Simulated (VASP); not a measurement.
Computed with PBE GGA with D3 dispersion (Becke-Johnson damping), VASP's PBE PAW potentials (set 64) (plane waves; VASP).

Input for VASP

File POSCAR:
```
InSb
1
    0.0000000000     3.2712328198     3.2712328198
    3.2712328198     0.0000000000     3.2712328198
    3.2712328198     3.2712328198     0.0000000000
In Sb
1 1
Direct
  1.0000000000   0.0000000000   0.0000000000
  0.2500000000   0.2500000000   0.2500000000
```

File KPOINTS:
```
k-points along high-symmetry lines
15
Line-mode
Reciprocal
  0.000000   0.000000   0.000000 ! GAMMA
 -0.500000  -0.500000   0.000000 ! X

 -0.500000  -0.500000   0.000000 ! X
 -0.375000  -0.375000   0.250000 ! U

 -0.375000  -0.000000   0.375000 ! K
  0.000000   0.000000   0.000000 ! GAMMA

  0.000000   0.000000   0.000000 ! GAMMA
  0.000000   0.000000   0.500000 ! L

  0.000000   0.000000   0.500000 ! L
 -0.500000  -0.250000   0.250000 ! W

 -0.500000  -0.250000   0.250000 ! W
 -0.500000  -0.500000   0.000000 ! X
```

### INCAR
```
# general
SYSTEM  = InSb
PREC    = Accurate
ENCUT   = 520   # plane-wave cut-off (eV)
LREAL   = .False.   # projection in real space or not
LASPH   = .True.
ICHARG  = 11   # fixed density

# electronic loop
EDIFF   = 1E-7   # SCF stop (eV)
NELM    = 100
ALGO    = Normal   # blocked Davidson
LMAXMIX = 4

# smearing
ISMEAR  = 0   # Gaussian
SIGMA   = 0.05

# functional
GGA     = PE   # PBE
IVDW    = 12   # D3, Becke-Johnson

# output
LWAVE   = .False.
LCHARG  = .False.
LORBIT  = 11
```

POTCAR, in this order: In_d Sb (PBE.64 set). Program: vasp_std. Read from the step before: CHGCAR.

Output

### OUTCAR
```
 ion  position               nearest neighbor table
   1  0.000  0.000  0.000-   2 2.83   2 2.83   2 2.83   2 2.83
   2  0.250  0.250  0.250-   1 2.83   1 2.83   1 2.83   1 2.83
  LATTYP: Found a face centered cubic cell.
 ALAT       =     6.5424656396
 Subroutine PRICEL returns:
 Original cell was already a primitive cell.
 Subroutine GETGRP returns: Found 24 space group operations
The static configuration has the point symmetry T_d .
The dynamic configuration has the point symmetry T_d .
 Subroutine INISYM returns: Found 24 space group operations
   k-points           NKPTS =     90   k-points in BZ     NKDIM =     90   number of bands    NBANDS=     13
   number of dos      NEDOS =    301   number of ions     NIONS =      2
   total plane-waves  NPLWV =  46656
   dimension x,y,z NGX =    36 NGY =   36 NGZ =   36
   dimension x,y,z NGXF=    72 NGYF=   72 NGZF=   72
   ions per type =               1   1
   PREC   = accura    normal or accurate (medium, high low for compatibility)
   ISTART =      0    job   : 0-new  1-cont  2-samecut
   ICHARG =     11    charge: 1-file 2-atom 10-const
   ISPIN  =      1    spin polarized calculation?
   LNONCOLLINEAR =      F non collinear calculations
   LSORBIT =      F    spin-orbit coupling
   INIWAV =      1    electr: 0-lowe 1-rand  2-diag
   ENCUT  =  520.0 eV  38.22 Ry    6.18 a.u.   8.60  8.60  8.60*2*pi/ulx,y,z
...
```

File OSZICAR:
```
       N       E                     dE             d eps       ncg     rms          rms(c)
DAV:   1     0.111960461665E+03    0.11196E+03   -0.80811E+03  2340   0.137E+03
DAV:   2     0.220400639330E+01   -0.10976E+03   -0.10705E+03  2425   0.309E+02
DAV:   3    -0.547799415452E+01   -0.76820E+01   -0.75407E+01  3095   0.879E+01
DAV:   4    -0.568899139609E+01   -0.21100E+00   -0.21060E+00  2761   0.172E+01
DAV:   5    -0.569878023923E+01   -0.97888E-02   -0.97883E-02  3481   0.307E+00
DAV:   6    -0.569898690686E+01   -0.20667E-03   -0.20667E-03  2890   0.409E-01
DAV:   7    -0.569899393866E+01   -0.70318E-05   -0.70322E-05  3529   0.741E-02
DAV:   8    -0.569899404867E+01   -0.11002E-06   -0.10952E-06  2852   0.942E-03
DAV:   9    -0.569899405031E+01   -0.16312E-08   -0.19262E-08  1960   0.167E-03
   1 F= -.63419337E+01 E0= -.63404011E+01  d E =-.306518E-02
```

File OUTCAR:
```
 val. band max:        4.8003262024   @ k =   0.0000   0.0000   0.0000

 cond. band min:       5.0607756880   @ k =   0.0000   0.0000   0.0357



 k-point     1 :       0.0000    0.0000    0.0000
  band No.  band energies     occupation
      1      -9.7446      2.00000
      2      -9.7446      2.00000
      3      -9.7446      2.00000
      4      -9.6674      2.00000
      5      -9.6674      2.00000
      6      -5.7349      2.00000
      7       4.4443      2.00000
      8       4.8003      1.45201
      9       4.8003      1.45201
     10       4.8003      1.45200
     11       7.7642      0.00000
     12       7.7642      0.00000
     13       7.7642      0.00000

 k-point     2 :      -0.0357   -0.0357    0.0000
  band No.  band energies     occupation
      1      -9.7456      2.00000
      2      -9.7441      2.00000
      3      -9.7441      2.00000
      4      -9.6675      2.00000
      5      -9.6673      2.00000
      6      -5.7200      2.00000
      7       4.0796      2.00000
      8       4.7455      1.96860
      9       4.7455      1.96860
     10       5.1595      0.00000
     11       7.7064      0.00000
     12       7.8380      0.00000
     13       7.8380      0.00000

 k-point     3 :      -0.0714   -0.0714    0.0000
  band No.  band energies     occupation
      1      -9.7485      2.00000
      2      -9.7427      2.00000
      3      -9.7427      2.00000
      4      -9.6680      2.00000
      5      -9.6669      2.00000
      6      -5.6753      2.00000
      7       3.5823      2.00000
      8       4.5965      2.00000
      9       4.5965      2.00000
     10       5.6356      0.00000
     11       7.5573      0.00000
     12       8.0436      0.00000
     13       8.0436      0.00000

 k-point     4 :      -0.1071   -0.1071    0.0000
  band No.  band energies     occupation
      1      -9.7532      2.00000
      2      -9.7404      2.00000
      3      -9.7404      2.00000
      4      -9.6688      2.00000
...
```

The density is held fixed in this step, so its total energy and stress have no physical meaning. Unless said otherwise, spin-orbit coupling is left out, though it shifts the bands of the heavy elements here.

The compound is InSb in the zinc blende structure. It was relaxed first. The printed band edges don't bound a real gap: the threefold level at Γ (4.8003 eV) is only partly filled, and the single s-like level lies below it, so this level of theory makes InSb a zero-gap semimetal with inverted bands. Real InSb is a narrow-gap semiconductor.
